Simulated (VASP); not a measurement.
Input for VASP

INCAR:
```
SYSTEM = Sn
PREC = Accurate
ENCUT = 400
EDIFF = 1E-6
NELM = 100
ALGO = Normal
LREAL = .FALSE.
LASPH = .TRUE.
ISMEAR = 0
SIGMA = 0.05
GGA = PE
LMAXMIX = 4
LWAVE = .FALSE.
LCHARG = .FALSE.
ISIF = 2
```

KPOINTS:
```
kpoints
0
gamma
  5 5 5
0 0 0
```

File POSCAR:
```
Sn
1
    0.0000000000     3.1572570000     3.3144260000
    3.2057970000     0.0000000000     3.3144260000
    3.2057970000     3.1572570000     0.0000000000
Sn
2
Direct
  0.0000000000   0.0000000000   0.0000000000
  0.2450510000   0.2549490000   0.2549490000
```

POTCAR, in this order: Sn_d (PBE.64 set). Program: vasp_std.

Translate this PBE calculation to the unnamed code.

One equivalent input (not run):
Unnamed-code input:
```yaml
crystal:
  lattice:
    - [0.0000000, 3.1572570, 3.3144260]
    - [3.2057970, 0.0000000, 3.3144260]
    - [3.2057970, 3.1572570, 0.0000000]
  atoms:
    - { symbol: Sn, position: [0.0000000, 0.0000000, 0.0000000] }
    - { symbol: Sn, position: [0.2450510, 0.2549490, 0.2549490] }
kpoints:
  mp_grid: { grid: [5, 5, 5] }
hamiltonian:
  xc: pbe
  pseudopotentials: { kind: paw }
scf:
  occupations: { method: gaussian, width: 0.05 }
  max_iter: 100
output: { forces: true, stress: true, eigenvalues: true }
```
The two are equivalent in intent, not identical: each code has its own PAW files, so the cut-off isn't converted (ENCUT is set for VASP's; basis.ecutwfc is left out, and the unnamed code then takes the one that its files recommend); the unnamed code stops its SCF on the density residual and VASP on the energy change (EDIFF).

The compound is Sn in the diamond structure, grey tin, stable below 13 °C. Here the cubic cell is strained to an orthorhombic one and the atoms are displaced from their ideal sites; nothing was relaxed at this level. The k-mesh is coarse (spacing up to 0.34 per Å, 2π included), so the numbers may not be converged in it. The run is one of a series of settings (KPOINTS 5×5×5 Γ-centred mesh against the base run), some of them coarse on purpose.
